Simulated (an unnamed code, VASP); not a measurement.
**Ti (zigzag Ti chain, bond 2.521 A): VASP beside the unnamed code**

One calculation is typed for both programs; each brings its own data sets and cutoff. How far apart do they land?

Program: the unnamed code. Level of theory: plane waves, with VASP 6.6.1 beside it; single point at PBE. Results are calculated unless marked as measured.

**1. Set-up**

The cell holds 4 atoms: 4 Ti. Cell: a = 12.000 Å, b = 12.000 Å, c = 6.050 Å, α = 90.0°, β = 90.0°, γ = 90.0°. It derives from Ti (zigzag Ti chain, bond 2.521 A), repeated 1×1×2. As first built, before any earlier steps moved the atoms: model lattice. Vacuum lies along a and b. The structure's axis is c.

Coordinates:

```xyz
4
Lattice="12.0000 0.0000 0.0000 0.0000 12.0000 0.0000 0.0000 0.0000 6.0504" Properties=species:S:1:pos:R:3
Ti    4.9916    6.0000    0.0000
Ti    4.9916    6.0000    3.0252
Ti    7.0084    6.0000    1.5126
Ti    7.0084    6.0000    4.5378
```

**2. VASP: single point, PBE**

With cell and atoms fixed, the geometry can't cause a difference; cores, projectors, grids and the points listed under the comparison can.

Lines of VASP's logs that name or quote its potential files are left out.

INCAR reads:

```
SYSTEM = Ti
PREC = Normal
ENCUT = 350
EDIFF = 1E-06
NELM = 150
ISMEAR = 1
SIGMA = 0.1
LREAL = .FALSE.
ALGO = Normal
GGA = PE
NBANDS = 14
LORBIT = 11
LWAVE = .FALSE.
LCHARG = .FALSE.
NCORE = 2
AMIX = 0.2
BMIX = 1E-04
AMIX_MAG = 0.8
BMIX_MAG = 1E-04
```

POSCAR reads:

```
Ti
1.0
   12.0000000000      0.0000000000      0.0000000000
    0.0000000000     12.0000000000      0.0000000000
    0.0000000000      0.0000000000      6.0504000000
Ti
4
Direct
    0.4159666667      0.5000000000      0.0000000000
    0.4159666667      0.5000000000      0.5000000000
    0.5840333333      0.5000000000      0.2500000000
    0.5840333333      0.5000000000      0.7500000000
```

KPOINTS reads:

```
Automatic mesh
0
Gamma
1 1 7
0 0 0
```

PAW data sets: Ti (PBE family, release 64).

Run with:

```
$ mpirun -np 2 vasp_std
```

Numbers of over 12 decimals in the logs are rounded to 6 here.

Log:

```text
[banner, memory and clock lines left out]
running    2 mpi-ranks, on    1 nodes
 distrk:  each k-point on    2 cores,    1 groups
 distr:  one band on    2 cores,    1 groups

 POSCAR found type information on POSCAR Ti
 POSCAR found :  1 types and       4 ions
 LDA part: xc-table for (Slater+PW92), standard interpolation
 POSCAR, INCAR and KPOINTS ok, starting setup
 FFT: planning ... GRIDC
 FFT: planning ... GRID_SOFT
 FFT: planning ... GRID
 WAVECAR not read
 entering main loop
       N       E                     dE             d eps       ncg     rms          rms(c)
DAV:   1     0.347662992250E+02    0.34766E+02   -0.27418E+03   112   0.497E+02
DAV:   2    -0.168381029324E+02   -0.51604E+02   -0.42612E+02   154   0.101E+02
DAV:   3    -0.248425082437E+02   -0.80044E+01   -0.73505E+01   192   0.378E+01
DAV:   4    -0.251558892320E+02   -0.31338E+00   -0.30247E+00   184   0.967E+00
DAV:   5    -0.251656997107E+02   -0.98105E-02   -0.97622E-02   178   0.138E+00    0.146E+01
DAV:   6    -0.224563950864E+02    0.27093E+01   -0.27640E+00   132   0.101E+01    0.932E+00
DAV:   7    -0.209548187870E+02    0.15016E+01   -0.74285E+00   124   0.182E+01    0.202E+00
DAV:   8    -0.209211031850E+02    0.33716E-01   -0.11859E+00   136   0.459E+00    0.123E+00
DAV:   9    -0.208444837435E+02    0.76619E-01   -0.40049E-01   150   0.228E+00    0.895E-01
DAV:  10    -0.208368118370E+02    0.76719E-02   -0.11268E-01   160   0.149E+00    0.399E-01
DAV:  11    -0.208338653530E+02    0.29465E-02   -0.86663E-03   186   0.463E-01    0.360E-01
DAV:  12    -0.208273013849E+02    0.65640E-02   -0.40613E-02   168   0.642E-01    0.151E-01
DAV:  13    -0.208264453159E+02    0.85607E-03   -0.75682E-03   150   0.384E-01    0.474E-02
DAV:  14    -0.208263506554E+02    0.94661E-04   -0.38090E-04   184   0.915E-02    0.200E-02
DAV:  15    -0.208263556189E+02   -0.49635E-05   -0.13788E-04   152   0.495E-02    0.112E-02
DAV:  16    -0.208263506127E+02    0.50062E-05   -0.30877E-05   168   0.294E-02    0.399E-03
DAV:  17    -0.208263501131E+02    0.49957E-06   -0.19092E-06   160   0.721E-03
   1 F= -.20826350E+02 E0= -.20824109E+02  d E =-.672233E-02
```

OUTCAR, selected parts (step 2):

```text
ion  position               nearest neighbor table
   1  0.416  0.500  0.000-   3 2.52   4 2.52   2 3.03   2 3.03
   2  0.416  0.500  0.500-   3 2.52   4 2.52   1 3.03   1 3.03
   3  0.584  0.500  0.250-   1 2.52   2 2.52   4 3.03   4 3.03
   4  0.584  0.500  0.750-   1 2.52   2 2.52   3 3.03   3 3.03

  LATTYP: Found a simple tetragonal cell.
 ALAT       =    12.0000000000
 C/A-ratio  =     0.5042000000

 Subroutine GETGRP returns: Found  8 space group operations
 (whereof  4 operations were pure point group operations)

The static configuration has the point symmetry C_2v.
 The point group associated with its full space group is D_2h.

 Found      4 irreducible k-points:

   k-points           NKPTS =      4   k-points in BZ     NKDIM =      4   number of bands    NBANDS=     14

   dimension x,y,z NGX =    56 NGY =   56 NGZ =   28
   dimension x,y,z NGXF=   112 NGYF=  112 NGZF=   56

   ENCUT  =  350.0 eV  25.72 Ry    5.07 a.u.  18.31 18.31  9.23*2*pi/ulx,y,z

   NELECT =      16.0000    total number of electrons

 k-points in reciprocal lattice and weights: Automatic mesh
   0.00000000  0.00000000  0.00000000       0.143
   0.00000000  0.00000000  0.14285714       0.286
   0.00000000  0.00000000  0.28571429       0.286
   0.00000000  0.00000000  0.42857143       0.286

 average (electrostatic) potential at core
       1 -32.5595       2 -32.5595       3 -32.5595       4 -32.5595

 E-fermi :  -2.7770

 k-point     1 :       0.0000    0.0000    0.0000
  band No.  band energies     occupation
    ...
      4      -3.3312      2.00000
      5      -3.2592      2.00000
      6      -3.2592      2.00000
      7      -3.1573      2.00000
      8      -2.8342      1.81478
      9      -2.6593     -0.07016
     10      -2.1149     -0.00000
     11      -1.7695     -0.00000
     12      -1.7695     -0.00000
     13      -1.7458     -0.00000
    ...

 k-point     2 :       0.0000    0.0000    0.1429
  band No.  band energies     occupation
    ...
      5      -3.2690      2.00000
      6      -3.1547      2.00000
      7      -3.1497      2.00000
      8      -2.7883      1.19021
      9      -2.7627      0.76194
     10      -2.1122     -0.00000
     11      -2.0038     -0.00000
     12      -1.8522     -0.00000
     13      -1.8043     -0.00000
     14      -1.7370     -0.00000

 k-point     3 :       0.0000    0.0000    0.2857
  band No.  band energies     occupation
    ...
      4      -3.4029      2.00000
      5      -3.2739      2.00000
      6      -3.1552      2.00000
      7      -2.9653      2.02287
      8      -2.9602      2.02646
      9      -2.6589     -0.07026
     10      -2.3321     -0.00000
     11      -2.2540     -0.00000
     12      -2.1215     -0.00000
     13      -1.7730     -0.00000
    ...

  Total       -2.2386681     -0.0076306    -10.6265263      0.0000000      0.0000000      0.0000000
  in kB       -4.1167427     -0.0140321    -19.5413842      0.0000000      0.0000000      0.0000000
  external PRESSURE =      -7.8907197 kB  Pullay stress =       0.0000000 kB

  energy-cutoff  :      350.00
  volume of cell :      871.26
      direct lattice vectors                 reciprocal lattice vectors
    12.000000000  0.000000000  0.000000000     0.083333333  0.000000000  0.000000000
     0.000000000 12.000000000  0.000000000     0.000000000  0.083333333  0.000000000
     0.000000000  0.000000000  6.050400000     0.000000000  0.000000000  0.165278329

 POSITION                                       TOTAL-FORCE (eV/Angst)
 -----------------------------------------------------------------------------------
      4.99160      6.00000      0.00000         0.571347      0.000000      0.000000
      4.99160      6.00000      3.02520         0.571347      0.000000      0.000000
      7.00840      6.00000      1.51260        -0.571347     -0.000000     -0.000000
      7.00840      6.00000      4.53780        -0.571347     -0.000000     -0.000000
 -----------------------------------------------------------------------------------
    total drift:                                0.000000      0.000000      0.000000

  FREE ENERGIE OF THE ION-ELECTRON SYSTEM (eV)
  ---------------------------------------------------
  free  energy   TOTEN  =       -20.8263501131 eV

  energy  without entropy=      -20.8196277834  energy(sigma->0) =      -20.82410934

 total charge
# of ion       s       p       d       tot
------------------------------------------
    1        0.526   0.262   2.388   3.175
    2        0.526   0.262   2.388   3.175
    3        0.526   0.262   2.388   3.175
    4        0.526   0.262   2.388   3.175
--------------------------------------------------
tot          2.102   1.046   9.551  12.700

[... 1 further part left out ...]
```

The gap is under twice the smearing width, so the edge states are partly filled and the run can't tell a small gap from a semimetal. The data set Ti keeps the semicore shell frozen, which is cheaper and a little less accurate. Methfessel-Paxton smearing is not meant for a cell with a gap.

**3. The unnamed code: single point, PBE**

The unnamed code runs on its default PAW (the set named soft_2) files.

The same cell, functional, mesh and smearing now go to the unnamed code, which takes its cutoff from its data sets.

input.yaml reads:

```yaml
crystal:
  lattice:
    - [12.0, 0.0, 0.0]
    - [0.0, 12.0, 0.0]
    - [0.0, 0.0, 6.0504]
  atoms:
    - { symbol: Ti, position: [0.4159666667, 0.5, 0.0] }
    - { symbol: Ti, position: [0.4159666667, 0.5, 0.5] }
    - { symbol: Ti, position: [0.5840333333, 0.5, 0.25] }
    - { symbol: Ti, position: [0.5840333333, 0.5, 0.75] }
hamiltonian:
  xc: pbe
  pseudopotentials: { kind: paw }
kpoints:
  mp_grid: { grid: [1, 1, 7] }
scf:
  occupations: { method: methfessel_paxton, width: 0.1 }
  n_extra_bands: 5
output:
  forces: true
  eigenvalues: true
  write_density: true
  write_potential: true
  elf: true
  volumetric_format: npy
```

Run with:

```
$ dft run input.yaml --threads 2 --pin off --max-ram 4608MiB --backend cpu --events-out ev --progress --plain --runs-dir out
```

Log:

```text
scf.n_extra_bands = 5 over 24 filled bands (N_el = 48.0): the run solves 29 bands
Engine: dft, x86_64-unknown-linux-gnu
Pseudopotentials: kind: paw
Pseudopotential: Ti, paw, valence charge 12, recommended cutoff 420 eV (normal), Ti.paw
Functional definition: PBE
  parameter kappa = 0.804
  parameter beta = 0.066725
  exchange = pbe_x(kappa = kappa, mu = beta*pi^2/3)
  correlation = pbe_c(beta = beta)
Crystal: 4 atoms, lattice volume = 871.258 Å³
Basis set: ecut = 420 eV, 17021 PW (Γ), exchange–correlation on 162×162×90 points (8 copies of the dense FFT grid, shifted against one another)
Bands: 29, of which v1, the nominal top of the filled ones, is band 24 counted from 1 (23 counted from 0)
Symmetry: 16 space group operations
Space group: Pmma (ITA 51), of the structure as read, at distance tolerance 9.6e-5 Å
k-points: 4 of 7
Non-local potential: Ti, projectors of the file, l = 0: 3, l = 1: 2, l = 2: 3, l = 3: 1
PAW form: soft (Blöchl's): semilocal exchange-correlation on the pseudo side does not see the compensation charge
PAW one-centre angular grid: Ti, 590 points (default); XC on 64 Gauss nodes
Initial density: superposition of atomic densities (neutral atoms: chi_scale 0, normalization atom), corrected by the library's trained network
Initial wavefunctions: pseudopotential atomic-orbital guess
Functional: x = pbe(κ = 0.804, μ = 0.219515), c = pbe(β = 0.066725)
SCF iter   1: F=—  HF=-9988.287289 eV  |F-HF|=—  |Δ(HF+E_count)|=         —  Δρ=2.37e-3  dr2=7.90e-2  ethr=1.77e-3  ⟨swp⟩=8.8  Hψ=574  notcnv=0
preconditioner: auto → LDOS  [metal: Δε(μ)=0.015 eV  Ē_g=1.436 eV  σ=0.100 eV  W_gap=0.13  n_scr=78 (ndim 8)  ℏωp=5.0 eV  f_vac=0.753  D(μ)=13.81/eV (n_scr^D=78)  β→1.0]
SCF iter   2: F=—  HF=-9988.305798 eV  |F-HF|=—  |Δ(HF+E_count)|=   1.85e-2  S|Δr|=    0.00e0  Δρ=1.29e-3  dr2=4.81e-2  ethr=1.65e-4  ⟨swp⟩=2.5  Hψ=202  notcnv=0
SCF iter   3: F=—  HF=-9988.302129 eV  |F-HF|=—  |Δ(HF+E_count)|=   3.67e-3  S|Δr|=    0.00e0  Δρ=4.17e-4  dr2=3.85e-3  ethr=1.00e-4  ⟨swp⟩=2.0  Hψ=153  notcnv=0
SCF iter   4: F=—  HF=-9988.302570 eV  |F-HF|=—  |Δ(HF+E_count)|=   4.40e-4  S|Δr|=    0.00e0  Δρ=1.52e-4  dr2=2.18e-4  ethr=8.02e-6  ⟨swp⟩=2.0  Hψ=195  notcnv=0
SCF iter   5: F=—  HF=-9988.302762 eV  |F-HF|=—  |Δ(HF+E_count)|=   1.93e-4  S|Δr|=    0.00e0  Δρ=3.77e-5  dr2=2.78e-5  ethr=4.55e-7  ⟨swp⟩=2.2  Hψ=200  notcnv=0
SCF iter   6: F=—  HF=-9988.302695 eV  |F-HF|=—  |Δ(HF+E_count)|=   6.69e-5  S|Δr|=    0.00e0  Δρ=1.36e-5  dr2=2.02e-6  ethr=5.79e-8  ⟨swp⟩=2.0  Hψ=150  notcnv=0
SCF iter   7: F=—  HF=-9988.302697 eV  |F-HF|=—  |Δ(HF+E_count)|=   1.48e-6  S|Δr|=    0.00e0  Δρ=6.90e-6  dr2=3.18e-7  ethr=4.21e-9  ⟨swp⟩=3.8  Hψ=253  notcnv=0
SCF iter   8: F=-9988.302697 eV  HF=-9988.302697 eV  |F-HF|=3.99e-9  |Δ(HF+E_count)|=   2.62e-8  S|Δr|=    0.00e0  Δρ=1.15e-6  dr2=1.58e-8  ethr=2.08e-10  ⟨swp⟩=34.2  Hψ=996  notcnv=0
SCF 1 converged in 8 iterations: F = -9988.302697 eV  dr2 = 1.58e-8
  greatest PAW one-centre occupation: 0.999 electrons in one spin orbital (limit 2), on the Ti atom at site 3 (counted from 0), in its partial waves of l = 0
WARN: The output density's exchange-correlation potential varies sharply where the density is thin. Do not read a vacuum level from v_tot or v_xc, or from such a field of the output density. On a cell that repeats whose density bears no net charge and no dipole along the vacuum's axis use v_es (v_loc + v_h of the components); under efield.dipole_correction with no amplitude use v_es + v_field, which holds any externa [...]
SCF converged after 8 iterations
Stability not checked: this state was not tested for a lower state beside it, because cold or Methfessel-Paxton smearing, or corrected tetrahedra, fill the levels in a way that the test cannot read (fill_not_monotonic; see scf.lower_state_search)
Free energy (F): -9988.302697 eV
Harris-Foulkes:  -9988.302697 eV  (|F-HF|=3.99e-9)
Internal energy: -9988.294602 eV  (E = F + TS)
E sigma→0 (E₀):  -9988.300673 eV
Entropy (-TS):   -0.008095 eV (-2.024 meV/atom)
Fermi energy:    -1.980399 eV
Step filling:    the computed levels leave a gap of 0.0054 eV = 0.1 smearing widths at the electron count; against every level under it full and every level over it empty, smearing changes F+E_penalty+E_count by -10.138 meV and its σ→0 estimate by -8.114 meV
--- Per-component energies (eV) ---
  E_band       = -1355.743484
  E_kinetic    = 1081.617402
  E_local      = -14238.313059  (includes V_loc(G=0)·N_el)
  E_nonlocal   = 44.547954
  E_hartree    = 6460.206438
  E_xc         = -378.870685
  E_vxc        = -472.694995  (∫ρ·V_xc dr)
  E_paw        = -4195.196089  (= ΣΔE_a)
  E_vpaw       = -691.299028  (= ΣTr[D̂ρ^β])
  E_aug_tail   = 0.000509  (compensation charges beyond the density's cutoff)
  E_ewald      = 1237.712928
  E_smearing   = -0.008095  (= −TS)
  E_closure    = 0.000000  (closes the sum)
  Σ components = -9988.302697   (vs F -9988.302697, Δ=0.00e0)
--- Forces (eV/Å), atoms counted from 1 ---
  atom   1  Ti     0.30400484    -0.00000000    -0.00000000
  atom   2  Ti     0.30400484     0.00000000    -0.00000000
  atom   3  Ti    -0.30400484     0.00000000    -0.00000000
  atom   4  Ti    -0.30400484    -0.00000000    -0.00000000
  max |Σ_I F_I| component: 1.11e-16 eV/Å
--- Band table (eV) ---
  k-point 0: bands = [... 20 lower, -2.4674, -2.4674, -2.3708, -2.0248, -1.8800, -1.3234, -0.9669, -0.9669, ... 1 higher]
  k-point 1: bands = [... 20 lower, -2.4865, -2.3683, -2.3559, -1.9837, -1.9783, -1.3198, -1.2115, -1.0369, ... 1 higher]
  k-point 2: bands = [... 20 lower, -2.4855, -2.3691, -2.1818, -2.1689, -1.8473, -1.5364, -1.4649, -1.3117, ... 1 higher]
  k-point 3: bands = [... 20 lower, -2.4357, -2.3899, -2.3687, -2.1014, -1.9166, -1.6638, -1.6203, -1.5236, ... 1 higher]
```

Run time: 4.3 s. Hardware: 2 threads of Intel Xeon Platinum 8559C (Emerald Rapids), shared host; peak memory 0.97 GiB; 7.9 s of CPU time.

**4. Comparison**

Known differences besides the PAW data sets themselves: the data sets hold 48 valence electrons in the unnamed code (default PAW (the set named soft_2) files) and 16 in VASP; the cutoff is 420 eV in the unnamed code and 350 eV in VASP (PREC = Normal); VASP leaves aspherical gradient terms in its spheres out (LASPH is not set), the unnamed code keeps them. Total energies have different zeros and are not compared.

Forces (eV/Å; atoms numbered as in POSCAR):

```csv
atom,"unnamed code x, y, z","VASP x, y, z"
Ti1,"0.304, 0.000, 0.000","0.571, 0.000, 0.000"
Ti2,"0.304, 0.000, 0.000","0.571, 0.000, 0.000"
Ti3,"-0.304, 0.000, 0.000","-0.571, 0.000, 0.000"
Ti4,"-0.304, 0.000, 0.000","-0.571, 0.000, 0.000"
```

The forces differ by 154 meV/Å r.m.s., which is 46.8 % of the r.m.s. force of 0.33 eV/Å (both taken over all components).

**5. Looking for the cause**

The difference is large enough to ask for its cause, so further runs change the set-up of one program at a time, as the table lists.

```csv
run,r.m.s. force difference (% of the r.m.s. force)
as above,47
The unnamed code's larger PAW set (cutoff 910 eV),47
norm-conserving potentials (cutoff 1155 eV),50
```

Wall times of the further runs, in the table's order: the unnamed code 15 s and the unnamed code 23 s, on 2 threads of Intel Xeon Platinum 8559C (Emerald Rapids), shared host.

**6. Results**

```
r.m.s. force difference (single point, PBE) : 47 % of the r.m.s. force
```

What this shows: The r.m.s. force difference is 47 % of the r.m.s. force (single point, PBE), beyond the 3 % picked in this series as the mark of a large difference. For single point, PBE: no further run halves the r.m.s. force difference; only the unnamed code's side was varied, and the unnamed code's runs with other potentials lie closer to each other than to VASP, which for this quantity points to VASP's side; this was not tested here. How closely two codes agree says nothing of how well the functional describes the real material.

[Lines on the potential files, build, host, timing and source positions are cut from VASP's logs without a mark.]

[Logs are printed without paths, hosts, clocks, repeated set-up lines and the standing remarks that a program may print on its own settings, such as how far it seeks lower states.]

[Hosts, paths, dates, database ids (printed as entryN), source tags and the programs' standing remarks are cut or masked in the printed files.]
